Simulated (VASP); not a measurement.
All values below come from PBEsol GGA, VASP's PBE PAW potentials (set 64) (plane waves; VASP).

VASP input:

### INCAR
```
! general
SYSTEM   =  CoSi
PREC     =  Accurate
ENCUT    =  400
LREAL    =  .FALSE.
LASPH    =  .TRUE.
ICHARG   =  11

! electronic loop
EDIFF    =  1E-7
NELM     =  100
ALGO     =  Normal
LMAXMIX  =  4

! smearing
ISMEAR   =  0
SIGMA    =  0.05

! functional
GGA      =  PS

! output
LWAVE    =  .FALSE.
LCHARG   =  .FALSE.
LORBIT   =  11
```

**KPOINTS**
```
k-points along high-symmetry lines
12
Line-mode
Reciprocal
  0.000000   0.000000   0.000000 ! GAMMA
  0.000000   0.500000   0.000000 ! X

  0.000000   0.500000   0.000000 ! X
  0.500000   0.500000   0.000000 ! M

  0.500000   0.500000   0.000000 ! M
  0.000000   0.000000   0.000000 ! GAMMA

  0.000000   0.000000   0.000000 ! GAMMA
  0.500000   0.500000   0.500000 ! R

  0.500000   0.500000   0.500000 ! R
  0.000000   0.500000   0.000000 ! X

  0.500000   0.500000   0.500000 ! R
  0.500000   0.500000   0.000000 ! M

  0.500000   0.500000   0.000000 ! M
  0.500000   0.000000   0.000000 ! X_1
```

**POSCAR**
```
CoSi
1.0
  4.3848056025   0.0000000000   0.0000000000
  0.0000000000   4.3848056025   0.0000000000
  0.0000000000   0.0000000000   4.3848056025
Co Si
4 4
direct
  0.8544600439   0.6455399561   0.3544600439
  0.3544600439   0.8544600439   0.6455399561
  0.1455399561   0.1455399561   0.1455399561
  0.6455399561   0.3544600439   0.8544600439
  0.1566781844   0.3433218156   0.6566781844
  0.6566781844   0.1566781844   0.3433218156
  0.8433218156   0.8433218156   0.8433218156
  0.3433218156   0.6566781844   0.1566781844
```

POTCAR, in this order: Co Si (PBE.64 set). Program: vasp_std. Read from the step before: CHGCAR.

Output

**OSZICAR**
```
       N       E                     dE             d eps       ncg     rms          rms(c)
DAV:   1     0.298351576194E+03    0.29835E+03   -0.19531E+04  5208   0.162E+03
DAV:   2    -0.371005360839E+02   -0.33545E+03   -0.32673E+03  5215   0.369E+02
DAV:   3    -0.590579319251E+02   -0.21957E+02   -0.21382E+02  6065   0.116E+02
DAV:   4    -0.598103000661E+02   -0.75237E+00   -0.74608E+00  6348   0.195E+01
DAV:   5    -0.598437386025E+02   -0.33439E-01   -0.33429E-01  6992   0.376E+00
DAV:   6    -0.598452905229E+02   -0.15519E-02   -0.15518E-02  7318   0.695E-01
DAV:   7    -0.598453242038E+02   -0.33681E-04   -0.33681E-04  7289   0.905E-02
DAV:   8    -0.598453249076E+02   -0.70386E-06   -0.70343E-06  7238   0.127E-02
DAV:   9    -0.598453249225E+02   -0.14895E-07   -0.15299E-07  4335   0.180E-03
   1 F= -.59845325E+02 E0= -.59839941E+02  d E =-.107671E-01
```

### OUTCAR
```
 val. band max:       12.4480203190   @ k =   0.1364   0.1364   0.0000

 cond. band min:      12.4551116371   @ k =   0.0000   0.0909   0.0000



 k-point     1 :       0.0000    0.0000    0.0000
  band No.  band energies     occupation
      1      -1.4499      2.00000
      2       4.1663      2.00000
      3       4.1663      2.00000
      4       4.1663      2.00000
      5       6.8426      2.00000
      6       6.8426      2.00000
      7       6.8426      2.00000
      8       8.5832      2.00000
      9       8.5832      2.00000
     10       8.5832      2.00000
     11       9.2498      2.00000
     12       9.2917      2.00000
     13       9.2917      2.00000
     14       9.6266      2.00000
     15       9.6266      2.00000
     16       9.6266      2.00000
     17      10.0951      2.00000
     18      10.0951      2.00000
     19      10.0951      2.00000
     20      11.5348      2.00000
     21      11.5348      2.00000
     22      11.5348      2.00000
     23      11.6721      2.00000
     24      11.6721      2.00000
     25      12.4811      0.45588
     26      12.4811      0.45588
     27      12.4811      0.45588
     28      15.1420      0.00000
     29      15.1420      0.00000
     30      15.1421      0.00000
     31      15.4991      0.00000

 k-point     2 :       0.0000    0.0455    0.0000
  band No.  band energies     occupation
      1      -1.4341      2.00000
      2       3.9034      2.00000
      3       4.1762      2.00000
      4       4.3969      2.00000
      5       6.6524      2.00000
      6       6.8525      2.00000
      7       7.0563      2.00000
      8       8.3588      2.00000
      9       8.5402      2.00000
     10       8.8027      2.00000
     11       9.2438      2.00000
     12       9.2921      2.00000
     13       9.3183      2.00000
     14       9.6203      2.00000
     15       9.6272      2.00000
     16       9.6285      2.00000
     17      10.0397      2.00000
     18      10.0932      2.00000
...
```

The density is held fixed in this step, so its total energy and stress have no physical meaning. There is no gap: bands 25 to 27 meet at Γ and are partly filled. The "val. band max" and "cond. band min" lines only give the levels on this path just below and above the Fermi level.

The compound is CoSi in the B20 structure. It was relaxed first. The run is not spin-polarised, so no magnetic state was tried.
